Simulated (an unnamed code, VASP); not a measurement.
# SiO2 (amorphous SiO2) in two plane-wave programs, part 2 of 2

Wanted: the spread between two codes on one cell, functional and k mesh. Of the first pair: The cell is taken from a series of runs on this material, whose earlier steps may have relaxed, scaled, displaced or heated it; both programs get it as it stands.

VASP 6.6.1 and the unnamed code.

So far. Step 2 (VASP: single point, PBE, pair 1): The run ends at a pressure of 6.26 GPa, with forces up to 3.8 eV/Å.

### Step 6. VASP: single point, PBE, pair 2

Level of this step: PBE; plane waves and PAW (Si, O) (VASP).

The same cell, functional, mesh and smearing now go to VASP, with its own data sets.

INCAR

```
SYSTEM = SiO2
PREC = Accurate
ENCUT = 600
EDIFF = 1E-06
NELM = 120
ISMEAR = -1
SIGMA = 0.025
LREAL = Auto
ALGO = Normal
GGA = PE
NBANDS = 328
LORBIT = 11
LWAVE = .FALSE.
LCHARG = .FALSE.
ISIF = 2
LASPH = .TRUE.
GGA_COMPAT = .FALSE.
EFERMI = MIDGAP
NCORE = 2
```

POSCAR

```
SiO2
1.0
   10.7084000000      0.0000000000      0.0000000000
    0.0000000000     10.7084000000      0.0000000000
    0.0000000000      0.0000000000     10.7084000000
Si O
32 64
Direct
    0.0057100000      0.6056900000      0.7584700000
    0.2948400000      0.1246000000      0.0025800000
    0.6288800000      0.7843900000      0.4786200000
    0.7809900000      0.4392100000      0.7396600000
    0.7061900000      0.0365100000      0.3831900000
    0.0065300000      0.5795200000      0.3962200000
    0.1713000000      0.5908200000      0.0081200000
    0.9314000000      0.3339800000      0.0761900000
    0.6051300000      0.4298600000      0.2481300000
    0.1550800000      0.7363000000      0.5865800000
    0.5488200000      0.7377900000      0.9274200000
    0.1778400000      0.3936100000      0.6887400000
    0.4000100000      0.4170000000      0.5311000000
    0.3401900000      0.7769200000      0.1171300000
    0.5238800000      0.1270700000      0.8828700000
    0.3767100000      0.5880100000      0.7294900000
    0.7547700000      0.5122500000      0.4798200000
    0.1072200000      0.3340200000      0.2924400000
    0.7355000000      0.1023300000      0.1011700000
    0.9602600000      0.9774200000      0.7873700000
    0.9310600000      0.6121100000      0.1443600000
    0.3815900000      0.2276300000      0.2612900000
    0.4450700000      0.6305900000      0.3354300000
    0.6730400000      0.9260400000      0.7379100000
    0.0032000000      0.1063100000      0.3953500000
    0.4512500000      0.1335200000      0.5015100000
    0.1922200000      0.0101400000      0.6013200000
    0.3501500000      0.3723500000      0.9231300000
    0.9741400000      0.2584200000      0.8065100000
    0.6156300000      0.4747100000      0.9755400000
[... 60 atom lines left out ...]
    0.6942500000      0.4133200000      0.8610200000
    0.3753400000      0.1663300000      0.1251800000
    0.2698900000      0.6589100000      0.6520800000
    0.2530100000      0.2968900000      0.2995200000
    0.9604900000      0.8758300000      0.8996200000
    0.9064700000      0.5137300000      0.4899300000
```

KPOINTS

```
Automatic mesh
0
Gamma
1 1 1
0 0 0
```

Potentials, in the order of the species: Si and O (PBE family, release 64).

Launch:

```bash
mpirun -np 8 vasp_gam
```

Numbers of over 12 decimals in the logs are rounded to 6 here.

The log of the run:

```text
[... set-up lines as in an earlier step ...]
 entering main loop
       N       E                     dE             d eps       ncg     rms          rms(c)
DAV:   1     0.500081854145E+04    0.50008E+04   -0.33060E+05   664   0.172E+03
DAV:   2    -0.409688413377E+03   -0.54105E+04   -0.52408E+04   808   0.396E+02
DAV:   3    -0.837550975687E+03   -0.42786E+03   -0.42497E+03   776   0.117E+02
DAV:   4    -0.846398569634E+03   -0.88476E+01   -0.88017E+01   792   0.180E+01
[...]
DAV:  17    -0.746910285315E+03    0.46486E-07   -0.64182E-05   832   0.212E-02    0.121E-02
DAV:  18    -0.746910285764E+03   -0.44872E-06   -0.16726E-05   736   0.946E-03    0.855E-03
DAV:  19    -0.746910285794E+03   -0.30122E-07   -0.31360E-06   648   0.504E-03
   1 F= -.74691029E+03 E0= -.74691029E+03  d E =0.000000E+00
```

OUTCAR, selected parts (step 6):

```text
  Total       -8.9198659     13.7901265     26.4699253     -6.0982827     -5.5031120      8.4893117
  in kB      -11.6384502     17.9930620     34.5373922     -7.9569088     -7.1803429     11.0766723
  external PRESSURE =      13.6306680 kB  Pullay stress =       0.0000000 kB

 POSITION                                       TOTAL-FORCE (eV/Angst)
 -----------------------------------------------------------------------------------
      0.06114      6.48597      8.12200        -0.031401      0.023506      0.002876
      3.15726      1.33427      0.02763        -0.023542     -0.024512      0.009622
      6.73430      8.39956      5.12525         0.009684      0.002775      0.015852
      8.36315      4.70324      7.92058        -0.039977     -0.005845     -0.001855
      7.56216      0.39096      4.10335         0.012713      0.013209      0.021712
      0.06993      6.20573      4.24288         0.053768      0.027949      0.014194
      1.83435      6.32674      0.08695        -0.017233      0.009459     -0.018124
      9.97380      3.57639      0.81587        -0.021335     -0.007679     -0.018308
      6.47997      4.60311      2.65708         0.032175     -0.051567      0.005227
      1.66066      7.88459      6.28133         0.043081     -0.010426     -0.016593
      5.87698      7.90055      9.93118         0.005974      0.038210     -0.000143
      1.90438      4.21493      7.37530         0.007200     -0.026473     -0.019426
[...]
4.24781      0.46999      9.85665         0.000269     -0.026287     -0.010560
[...]
-----------------------------------------------------------------------------------
    total drift:                                0.028256     -0.030171     -0.012321

  FREE ENERGIE OF THE ION-ELECTRON SYSTEM (eV)
  ---------------------------------------------------
  free  energy   TOTEN  =      -746.9102857939 eV

  energy  without entropy=     -746.9102857939  energy(sigma->0) =     -746.91028579

[... 1 part as in an earlier step ...]

[... 2 further parts left out ...]
[key lines of the parts left out:]
E-fermi :   4.0261
```

The run ends at a pressure of 1.36 GPa, with forces up to 0.084 eV/Å.

### Step 7. Comparison

What differs besides the data sets and the points named for the pairs above, as far as they apply: the cutoff is 420 eV in the unnamed code and 600 eV in VASP (PREC = Accurate, projectors in real space). Total energies have different zeros and are not compared.

Both answers:

```
              quantity  unnamed  VASP  difference
        pressure (GPa)    1.46   1.36       +0.09
gap on the k mesh (eV)   4.271  4.267      +0.003
```

The largest component of a force difference here is 68 meV/Å. A gap on the mesh is an upper bound, since the band edges may lie between its points.

### Step 8. The unnamed code: relaxation, PBE

The two programs are compared at the cell with which this relaxation starts, whose forces are those of its first step.

The structure compared here is the start of the unnamed-code relaxation; VASP solves that cell, so the two are compared at the walk's first step.

input.yaml

```yaml
crystal:
  lattice:
    - [10.7084, 0.0, 0.0]
    - [0.0, 10.7084, 0.0]
    - [0.0, 0.0, 10.7084]
  atoms:
    - { symbol: Si, position: [0.9997, 0.60789, 0.75433] }
    - { symbol: Si, position: [0.30391, 0.13306, 0.00364] }
    - { symbol: Si, position: [0.62909, 0.77753, 0.47188] }
    - { symbol: Si, position: [0.77553, 0.43699, 0.74069] }
    - { symbol: Si, position: [0.70981, 0.03663, 0.3843] }
    - { symbol: Si, position: [0.00514, 0.58008, 0.3981] }
    - { symbol: Si, position: [0.15709, 0.62024, 0.00673] }
    - { symbol: Si, position: [0.93131, 0.33802, 0.07382] }
    - { symbol: Si, position: [0.60832, 0.41856, 0.25248] }
    - { symbol: Si, position: [0.15441, 0.74154, 0.58298] }
    - { symbol: Si, position: [0.55071, 0.7265, 0.92848] }
    - { symbol: Si, position: [0.18016, 0.39595, 0.697] }
    - { symbol: Si, position: [0.39422, 0.4188, 0.52588] }
    - { symbol: Si, position: [0.34258, 0.78742, 0.11218] }
    - { symbol: Si, position: [0.54099, 0.10986, 0.87019] }
    - { symbol: Si, position: [0.36851, 0.58731, 0.73186] }
    - { symbol: Si, position: [0.75506, 0.50605, 0.4792] }
    - { symbol: Si, position: [0.10731, 0.33695, 0.2911] }
    - { symbol: Si, position: [0.73593, 0.10801, 0.1008] }
    - { symbol: Si, position: [0.96502, 0.9722, 0.78779] }
    - { symbol: Si, position: [0.92074, 0.61923, 0.1471] }
    - { symbol: Si, position: [0.38045, 0.22368, 0.26687] }
    - { symbol: Si, position: [0.44125, 0.6268, 0.32835] }
    - { symbol: Si, position: [0.68801, 0.89465, 0.73616] }
    - { symbol: Si, position: [0.00784, 0.11013, 0.40222] }
    - { symbol: Si, position: [0.45565, 0.13599, 0.5083] }
    - { symbol: Si, position: [0.1936, 0.01476, 0.60644] }
    - { symbol: Si, position: [0.31839, 0.40669, 0.93235] }
    - { symbol: Si, position: [0.97235, 0.25498, 0.80446] }
    - { symbol: Si, position: [0.60884, 0.45636, 0.98059] }
[... 60 atom lines left out ...]
    - { symbol: O, position: [0.69265, 0.41487, 0.86359] }
    - { symbol: O, position: [0.37678, 0.16404, 0.13121] }
    - { symbol: O, position: [0.26938, 0.67129, 0.65537] }
    - { symbol: O, position: [0.25075, 0.29362, 0.2967] }
    - { symbol: O, position: [0.96188, 0.88034, 0.90582] }
    - { symbol: O, position: [0.90527, 0.51205, 0.48657] }
kpoints:
  mp_grid: { grid: [1, 1, 1] }
hamiltonian:
  xc: pbe
scf:
  occupations: { method: fermi_dirac, width: 0.025 }
output:
  forces: true
relax:
  f_tol: 0.04
  max_steps: 250
```

Launch:

```bash
dft run input.yaml --threads 4 --pin off --max-ram 8192MiB --backend cpu --events-out ev --progress --plain --runs-dir out
```

The log of the run:

```text
[...]
Crystal: 96 atoms, lattice volume = 1227.930 Å³
Basis set: ecut = 420 eV, 23871 PW (Γ), exchange–correlation on 144×144×144 points (8 copies of the dense FFT grid, shifted against one another)
Bands: 352, of which v1, the nominal top of the filled ones, is band 256 counted from 1 (255 counted from 0)
Symmetry: 1 space group operations
[...]
k-points: 1
[...]
SCF iter   1: F=—  HF=-56756.063851 eV  |F-HF|=—  |Δ(HF+E_count)|=         —  Δρ=3.94e-3  dr2=4.12e-1  ethr=1.77e-3  ⟨swp⟩=7.0  Hψ=1700  notcnv=0  defer=44
[...]
- { symbol: O, position: [0.035285, 0.736336, 0.683699] }
    - { symbol: O, position: [0.972247, 0.344170, 0.930472] }
    - { symbol: O, position: [0.396680, 0.043887, 0.920458] }
    - { symbol: O, position: [0.391087, 0.510252, 0.412174] }
    - { symbol: O, position: [0.640378, 0.839180, 0.860482] }
    - { symbol: O, position: [0.859127, 0.569854, 0.767003] }
    - { symbol: O, position: [0.877828, 0.472477, 0.113476] }
[...]
- { symbol: O, position: [0.269885, 0.658909, 0.652076] }
    - { symbol: O, position: [0.253011, 0.296890, 0.299522] }
    - { symbol: O, position: [0.960493, 0.875828, 0.899622] }
    - { symbol: O, position: [0.906474, 0.513734, 0.489926] }
```

Wall time 1.9 min (4 threads of Arm Neoverse V1, shared host); peak memory 1.4 GiB.

### Step 9. VASP: single point, PBE, start cell, pair 3

The same cell, functional, mesh and smearing now go to VASP, with its own data sets.

Changes to INCAR since step 6:

```diff
@@ -2,3 +2,3 @@
 PREC = Accurate
-ENCUT = 600
+ENCUT = 520
 EDIFF = 1E-06
```

POSCAR

```
SiO2
1.0
   10.7084000000      0.0000000000      0.0000000000
    0.0000000000     10.7084000000      0.0000000000
    0.0000000000      0.0000000000     10.7084000000
Si O
32 64
Direct
    0.9997011692      0.6078872661      0.7543330470
    0.3039109484      0.1330637630      0.0036420007
    0.6290855777      0.7775297897      0.4718818871
    0.7755313586      0.4369933884      0.7406895521
    0.7098072541      0.0366254529      0.3842964402
    0.0051361548      0.5800773225      0.3980986889
    0.1570916290      0.6202420530      0.0067330320
    0.9313062642      0.3380243547      0.0738205521
    0.6083168354      0.4185592619      0.2524840312
    0.1544114900      0.7415393523      0.5829815846
    0.5507078555      0.7265044264      0.9284767099
    0.1801576333      0.3959508423      0.6970042210
    0.3942232266      0.4188020619      0.5258768817
    0.3425815248      0.7874192223      0.1121829592
    0.5409865153      0.1098576818      0.8701860222
    0.3685144373      0.5873146315      0.7318553659
    0.7550614471      0.5060513242      0.4792032423
    0.1073082813      0.3369504314      0.2910985768
    0.7359269359      0.1080086661      0.1007993725
    0.9650181166      0.9721993949      0.7877927608
    0.9207444623      0.6192334989      0.1470994733
    0.3804489933      0.2236842105      0.2668746031
    0.4412517276      0.6267976542      0.3283497068
    0.6880112809      0.8946527959      0.7361603974
    0.0078443091      0.1101284973      0.4022169512
    0.4556516380      0.1359867020      0.5083018938
    0.1935956819      0.0147641104      0.6064398043
    0.3183855665      0.4066900751      0.9323521721
    0.9723488103      0.2549774009      0.8044619177
    0.6088397893      0.4563613612      0.9805946733
[... 60 atom lines left out ...]
    0.6926524971      0.4148705689      0.8635930671
    0.3767789773      0.1640394457      0.1312054088
    0.2693773113      0.6712860932      0.6553733518
    0.2507470771      0.2936199619      0.2967016548
    0.9618803930      0.8803369318      0.9058215980
    0.9052706287      0.5120466176      0.4865712898
```

KPOINTS is that of step 6.

Launch:

```bash
mpirun -np 8 vasp_gam
```

The log of the run:

```text
[... set-up lines as in an earlier step ...]
 entering main loop
       N       E                     dE             d eps       ncg     rms          rms(c)
DAV:   1     0.469777943354E+04    0.46978E+04   -0.30850E+05   672   0.154E+03
DAV:   2    -0.450609895641E+03   -0.51484E+04   -0.49754E+04   800   0.380E+02
DAV:   3    -0.841674958771E+03   -0.39107E+03   -0.38846E+03   792   0.111E+02
DAV:   4    -0.849304344418E+03   -0.76294E+01   -0.76041E+01   792   0.168E+01
[...]
DAV:  17    -0.744311249724E+03   -0.10460E-05   -0.82129E-05   808   0.236E-02    0.156E-02
DAV:  18    -0.744311248979E+03    0.74509E-06   -0.10717E-05   752   0.815E-03    0.142E-02
DAV:  19    -0.744311248295E+03    0.68403E-06   -0.41008E-06   680   0.422E-03
   1 F= -.74431125E+03 E0= -.74431125E+03  d E =-.257635E-16
```

Parts of OUTCAR (step 9):

```text
  Total       22.6814310     56.9790115     64.3657061    -12.9926195     -0.5877292      6.6049000
  in kB       29.5942459     74.3449950     83.9829960    -16.9524919     -0.7668564      8.6179321
  external PRESSURE =      62.6407457 kB  Pullay stress =       0.0000000 kB

 POSITION                                       TOTAL-FORCE (eV/Angst)
 -----------------------------------------------------------------------------------
     10.70520      6.50950      8.07770         0.018242     -0.419146      0.528908
      3.25440      1.42490      0.03900         1.388964     -0.513334     -0.043378
      6.73650      8.32610      5.05310         0.547489     -0.293821      0.088144
      8.30470      4.67950      7.93160         0.204631     -0.344419      0.520908
      7.60090      0.39220      4.11520         0.077957      0.314481      0.164195
      0.05500      6.21170      4.26300         0.085399     -0.330894     -0.466685
      1.68220      6.64180      0.07210        -0.721041      0.217056     -0.003639
      9.97280      3.61970      0.79050        -0.248870     -0.513454      0.478474
      6.51410      4.48210      2.70370        -1.102648      0.189858      0.411343
      1.65350      7.94070      6.24280         0.213916     -0.243150      0.216324
      5.89720      7.77970      9.94250         0.082345      0.052898      0.067812
      1.92920      4.24000      7.46380        -1.799897     -0.417612     -1.628668
[...]
4.33120      0.62970      9.83430        -1.371642     -1.589919      0.715467
[...]
-----------------------------------------------------------------------------------
    total drift:                               -0.020624      0.008897     -0.022526

  FREE ENERGIE OF THE ION-ELECTRON SYSTEM (eV)
  ---------------------------------------------------
  free  energy   TOTEN  =      -744.3112482947 eV

  energy  without entropy=     -744.3112482947  energy(sigma->0) =     -744.31124829

[... 2 parts as in an earlier step ...]

[... 1 further part left out ...]
[key lines of the parts left out:]
E-fermi :   5.2109
```

The run ends at a pressure of 6.26 GPa, with forces up to 3.8 eV/Å.

### Step 10. Differences

Forces on 9 of the 96 atoms, those with the largest forces and the largest differences (eV/Å; atoms numbered as in POSCAR):

```
atom         unnamed x, y, z            VASP x, y, z
Si12  -1.817, -0.392, -1.613  -1.800, -0.418, -1.629
Si15   -0.485, 3.481, -1.573   -0.440, 3.398, -1.525
Si16    1.088, 2.419, -1.202    1.084, 2.451, -1.169
Si26    0.072, -0.145, 0.795    0.104, -0.169, 0.872
Si28    1.862, -1.772, 2.807    1.878, -1.799, 2.805
 O36   -1.393, -1.565, 0.733   -1.372, -1.590, 0.715
 O49    0.933, -0.266, 1.528    0.914, -0.279, 1.502
 O50    0.147, -0.252, 0.213    0.105, -0.125, 0.144
 O53   -1.080, 0.904, -0.762   -1.086, 0.892, -0.763
```

The forces differ by 20 meV/Å r.m.s., which is 3.2 % of the r.m.s. force of 0.625 eV/Å (both taken over all components).

### Step 11. What came out

```json
{
 "r.m.s. force difference (single point, PBE, pair 1)": "3.1 % of the r.m.s. force",
 "r.m.s. force difference (single point, PBE, pair 2)": "17 meV/Å",
 "r.m.s. force difference (single point, PBE, start cell, pair 3)": "3.2 % of the r.m.s. force"
}
```

In words: The r.m.s. force difference is 17 meV/Å (single point, PBE, pair 2), beyond the 12 meV/Å picked in this series as the mark of a large difference. What causes the difference of the single point, PBE, pair 1 pair stays open here. What causes the difference of the single point, PBE, pair 2 pair stays open here. What causes the difference of the single point, PBE, start cell, pair 3 pair stays open here. 1 further pair of this series is not shown here. Such differences can come from data sets, numerical settings and the points named under the comparisons, not from the functional's error against experiment.

[Lines on the potential files, build, host, timing and source positions are cut from VASP's logs without a mark.]

[Logs are printed without paths, hosts, clocks, repeated set-up lines and the standing remarks that a program may print on its own settings, such as how far it seeks lower states.]

[Hosts, paths, dates, database ids (printed as entryN), source tags and the programs' standing remarks are cut or masked in the printed files.]

[VASP runs that did not converge can be left out without a line of their own.]
